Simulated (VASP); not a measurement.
G0W0@PBE gap of GaN (wurtzite) on a 4×4×2 Γ-centred mesh, against ENCUTGW, at NBANDS = 384 and NOMEGA = 64; VASP with its GW potentials, 500 eV. The gap is the smallest on this mesh. Fit it as a straight line in ENCUTGW^(−3/2).

```
ENCUTGW  gap (eV)
-------  --------
120         2.989
160         3.038
200         3.062
250         3.070
```

Question: Fit the rows as the text says and predict the value at 300.

Answer: The line's intercept is 3.116 eV. The line misses the rows by up to 0.005 and gives 3.085 at 300. The run gave 3.071, -0.014 from the line, so the form doesn't hold that far at this fixed number of bands, and the intercept is not a converged gap. Bands and ENCUTGW have to be raised together.

Left out are failed runs, those that VASP or the mesh makes unfit, and the lowest settings.

The compound is GaN in the wurtzite structure. The cell was not relaxed at this level.
